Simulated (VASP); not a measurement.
Here is the system:

```xyz
3
Lattice="0.0000 3.2249 3.2249 3.2249 0.0000 3.2249 3.2249 3.2249 0.0000" Properties=species:S:1:pos:R:3 pbc="T T T"
Li     1.6125     1.6125     1.6125
Li     4.8374     4.8374     4.8374
Te     0.0000     0.0000     0.0000
```

Method: PBEsol GGA, VASP's PBE PAW potentials (set 64) (plane waves; VASP). Settings: 520 eV cut-off, 6×6×6 Γ-centred mesh, Gaussian smearing of 0.050 eV, potentials Li_sv Te.

Unless said otherwise, spin-orbit coupling is left out, though it shifts the bands of the heavy elements here.

Problem. Estimate the energy per atom (σ→0), band gap (on the k-mesh) with the smallest direct gap where there is one.

Solution. 
The band gap (on the k-mesh) comes out as 2.34 eV and the smallest direct gap (on the k-mesh) is 3.14 eV. The energy per atom (σ→0) is -3.513 eV/atom.

The compound is Li2Te in the antifluorite structure. It was relaxed first. The start is the result of an earlier pass.
